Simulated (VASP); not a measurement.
# Si₃₁C₃₁N: zero-field splitting by spin-spin coupling

Si₃₁C₃₁N, defect, 63 atoms in the cell. PBE, spin-spin zero-field splitting; PAW potentials Si, C, N (PBE set).

Spin moment (muB): 2.

## Input

INCAR.step1:
```
SYSTEM = Si31C31N
ALGO = Normal ; EDIFF = 1E-6
EDIFFG = -0.01 ; ENCUT = 400
GGA = PE ; IBRION = 2
ISMEAR = 0 ; ISPIN = 2
ISYM = 0 ; LASPH = .TRUE.
LCHARG = .FALSE. ; LMAXMIX = 4
LORBIT = 11 ; LREAL = Auto
LWAVE = .TRUE. ; MAGMOM = 0.0317 0.0317 0.0317 0.0317 0.0317 0.0317 0.0317 0.0317 0.0317 0.0317 0.0317 0.0317 0.0317 0.0317 0.0317 0.0317 0.0317 0.0317 0.0317 0.0317 0.0317 0.0317 0.0317 0.0317 0.0317 0.0317 0.0317 0.0317 0.0317 0.0317 0.0317 0.0317 0.0317 0.0317 0.0317 0.0317 0.0317 0.0317 0.0317 0.0317 0.0317 0.0317 0.0317 0.0317 0.0317 0.0317 0.0317 0.0317 0.0317 0.0317 0.0317 0.0317 0.0317 0.0317 0.0317 0.0317 0.0317 0.0317 0.0317 0.0317 0.0317 0.0317 0.0317
NBANDS = 150 ; NELECT = 254.0
NELM = 200 ; NSW = 80
NUPDOWN = 2 ; PREC = Normal
SIGMA = 0.01
```

INCAR.step2, as INCAR.step1 but for:
```
- EDIFFG = -0.01
- IBRION = 2
- ISYM = 0
- LASPH = .TRUE.
- LCHARG = .FALSE.
- LREAL = Auto
- LWAVE = .TRUE.
- NSW = 80
+ ISYM = 3
+ LASPH = T
+ LCHARG = F
+ LDMATRIX = T
+ LREAL = F
+ LWAVE = F
+ PRECFOCK = Fast
```

KPOINTS:
```
k-points
0
Gamma
  1 1 1
```

POSCAR.step1:
```
Si31C31N
1.0
    8.7600000000      0.0000000000      0.0000000000
    0.0000000000      8.7600000000      0.0000000000
    0.0000000000      0.0000000000      8.7600000000
Si C N
31 31 1
Direct
    0.0025773200      0.2502476400      0.2491103800
    0.2486637500     -0.0000640300      0.2497981800
    0.2486854800      0.2501328300     -0.0013138300
    0.0012695300      0.0012130700      0.5012383000
   -0.0005411500      0.2505873500      0.7498492400
    0.2495561500     -0.0003871500      0.7485163100
    0.2483517500      0.2509067500      0.4997816900
    0.0002470600      0.5011435100     -0.0019784600
   -0.0008951300      0.7502001500      0.2504476000
    0.2495695500      0.5011748600      0.2502401800
    0.2486148600      0.7489374800      0.0009194900
    0.0005294900      0.4978321200      0.5015384800
    0.0006826800      0.7515335000      0.7495619900
    0.2496624400      0.4987140900      0.7528960400
    0.2497997100      0.7518122500      0.4992610800
    0.5001870300     -0.0019079400     -0.0004370600
    0.5011230100      0.2485710700      0.2512240000
    0.7503849700     -0.0011917200      0.2494274000
    0.7494759500      0.2499434700     -0.0006120400
    0.4990556100     -0.0003477000      0.4988277500
    0.4985279400      0.2499450000      0.7510078500
    0.7482541400      0.0000040000      0.7492580400
    0.7488845400      0.2509742400      0.4994084800
    0.5017103900      0.4991097700      0.0004412100
    0.4997405400      0.7491392400      0.2506708600
    0.7498230800      0.5006886000      0.2499460100
    0.7487604800      0.7498834800      0.0000593100
    0.5010941400      0.4989654500      0.4999551000
    0.4980343900      0.7507437100      0.7487654300
    0.7479379500      0.4999324000      0.7512622000
    0.7482597600      0.7487579500      0.4991515100
    0.1237106200      0.1254331400      0.1240783500
    0.1241763500      0.3756658700      0.3741375400
    0.3754940400      0.1238911100      0.3736162800
    0.3729047400      0.3771246600      0.1246344100
    0.1252784600      0.1249645600      0.6251826000
    0.1250567200      0.3771783300      0.8738140100
    0.3732220800      0.1238447900      0.8734763600
    0.3758527000      0.3759365000      0.6239026100
    0.1234127400      0.6245949800      0.1265880400
    0.1217813100      0.8756011700      0.3737719700
    0.3761876300      0.6237694900      0.3746741800
    0.3732805000      0.8738844100      0.1265820100
    0.1259367300      0.6245414700      0.6240066500
    0.3728381200      0.6245506200      0.8749647200
    0.3749040500      0.8748929300      0.6237194000
    0.6249243400      0.1249558500      0.1264732400
    0.6271309700      0.3748436200      0.3741252200
    0.8749258200      0.1243063700      0.3741524700
    0.8749330500      0.3738090100      0.1256919000
    0.6248813700      0.1252854000      0.6247911600
    0.6241698000      0.3739178500      0.8747291400
    0.8743735600      0.1252670100      0.8749949400
    0.8734448600      0.3750766200      0.6234670500
    0.6242962600      0.6246639800      0.1226309700
    0.6251044600      0.8751723600      0.3748196100
    0.8745156200      0.6245735100      0.3738852300
    0.8746921200      0.8743691600      0.1251046600
    0.6236254200      0.6252689400      0.6251634900
    0.6248384000      0.8744986200      0.8756305200
    0.8730997700      0.6255256300      0.8752774400
    0.8753234900      0.8754375700      0.6242538300
    0.1247038100      0.8757272400      0.8754916000
```

Commands (each step's output is kept before the next begins):
```
cat potpaw_PBE.64/Si/POTCAR potpaw_PBE.64/C/POTCAR potpaw_PBE.64/N/POTCAR > POTCAR
cp INCAR.step1 INCAR
cp POSCAR.step1 POSCAR
mpirun -np 4 vasp_gam > vasp.out
cp CONTCAR POSCAR
rm WAVECAR CHG
cp INCAR.step2 INCAR
mpirun -np 4 vasp_gam > vasp.out
```

## Result

- D (MHz): 1676
- D (cm^-1): 0.056
- E (MHz): 0

Limits: The spin-orbit part of D isn't included; other total spins weren't compared; the defect repeats every 8.8 Å, so neighbours still act on it.

VASP 6.6.1 took 928 s on 4 cores (AMD EPYC 7571), a shared host.
